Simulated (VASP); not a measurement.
# Ta3GaSe8 (a cell with a defect): single point with PBE

Crystal: Ta3GaSe8 (a cell with a defect).

```
Ta Se Ga
1.0
     0.01269    4.94862    4.99891
     5.07519   -0.03902    5.05063
     5.23234    5.15749   -0.19617
Ta Se Ga
3 8 1
Direct
  0.60626 0.64727 0.58440
  0.62445 0.59555 0.19868
  0.60163 0.19536 0.55014
  0.87475 0.88721 0.84546
  0.39781 0.90037 0.85221
  0.88056 0.84621 0.40346
  0.85259 0.41788 0.88780
  0.38637 0.38755 0.29730
  0.91875 0.31282 0.41571
  0.36819 0.35427 0.92428
  0.37876 0.89996 0.34080
  0.95037 0.03373 0.99001
```

The cell was built by a generator and needn't be a form met in nature.

```
Program                : VASP 6.6.1
Task                   : single point
Functional             : PBE
Potentials or basis    : VASP PAW PBE potentials, release 64 (Ta_pv, Se, Ga_d)
Cutoff                 : 520 eV
k mesh                 : 3 × 3 × 3
Occupations            : methfessel-paxton, width 0.15 eV
Spin                   : no spin polarisation
Dipole correction      : no
Further INCAR settings : ALGO = Fast; EDIFF = 1e-06; NBANDS = 59
```

The pressure is 7.4 GPa. The largest force is 3.378 eV/Å and the band gap on the k mesh is none (metal or under the smearing width).

Forces in eV/Å, atoms in the order of the input:
```
Ta  -0.077  1.210 -2.463
Ta  -1.327 -0.937  1.308
Ta   1.427  1.786 -2.487
Se  -1.873 -0.762 -2.215
Se  -0.107 -0.049 -0.775
Se  -0.219 -0.019  1.787
Se  -0.261 -0.419  1.271
Se   0.587 -0.434 -0.916
Se   0.517  0.121  2.225
Se  -1.580 -1.424  1.664
Se   1.743 -1.012  0.010
Ga   1.171  1.938  0.593
```

Stress tensor (GPa, compression positive):
```
 6.14 -0.88  2.71
-0.88  6.25  2.78
 2.71  2.78  9.73
```

Levels at points of the mesh, in eV from the Fermi level:
```
           k point  band 43  band 44  band 45  band 46  band 47  band 48  band 49  band 50  band 51  band 52
(0.00, 0.00, 0.00)    -0.81    -0.73    -0.45    -0.36     0.03     0.15     0.52     1.12     1.83     2.02
```

It took 11 min on 1 thread of Intel(R) Xeon(R) Platinum 8488C (Sapphire Rapids) (shared host), peak memory 0.51 GiB.

Caveat: the k mesh is coarse (spacing up to 0.36 Å⁻¹), so the values aren't converged. The run has no spin-orbit coupling, so splittings on Ta are missing.
